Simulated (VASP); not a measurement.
Computed with PBE GGA, VASP's PBE PAW potentials (set 64) (plane waves; VASP).

VASP ran on this input.

INCAR:
```
ALGO = Conjugate
EDIFF = 1E-6
ENCUT = 400
GGA = PE
ISIF = 2
ISMEAR = 0
LASPH = .TRUE.
LCHARG = .FALSE.
LMAXMIX = 6
LREAL = .FALSE.
LWAVE = .FALSE.
NELM = 100
PREC = Accurate
SIGMA = 0.05
SYSTEM = HgS
```

POSCAR:
```
HgS
4.1365750
  0.0000000000   0.7071067248   0.7071067248
  0.7071067248   0.0000000000   0.7071067248
  0.7071067248   0.7071067248   0.0000000000
Hg S
1 1
direct
  0.0000000000   0.0000000000   0.0000000000
  0.2500000000   0.2500000000   0.2500000000
```

### KPOINTS
```
Automatic mesh
0
Gamma
7 7 7
0 0 0
```

POTCAR, in this order: Hg S (PBE.64 set). Program: vasp_std.

What does the run give for the energy per atom (σ→0), pressure?

* **energy per atom (σ→0)**: -2.249 eV/atom
* **pressure**: 46.5 kbar

**OSZICAR**
```
...
CGA:   9    -0.449661335627E+01   -0.14380E-01   -0.14367E-01   260   0.455E-02   0.685E-04
CGA:  10    -0.449833402716E+01   -0.17207E-02   -0.17201E-02   260   0.544E-03   0.304E-05
CGA:  11    -0.449851700623E+01   -0.18298E-03   -0.18259E-03   260   0.787E-04   0.447E-05
CGA:  12    -0.449854403984E+01   -0.27034E-04   -0.27410E-04   260   0.163E-04  -0.422E-05
CGA:  13    -0.449854960564E+01   -0.55658E-05   -0.54817E-05   260   0.319E-05   0.926E-06
CGA:  14    -0.449855124763E+01   -0.16420E-05   -0.16506E-05   260   0.756E-06  -0.399E-07
SDA:  15    -0.449855162798E+01   -0.38035E-06   -0.51813E-06   260   0.368E-06  -0.347E-06
   1 F= -.44985516E+01 E0= -.44984392E+01  d E =-.224872E-03
```

The compound is HgS in the zinc blende structure, metacinnabar; cinnabar is the stable form. The cell was not relaxed at this level. The run is one of a series of settings (ALGO = Conjugate against the base run), some of them coarse on purpose.
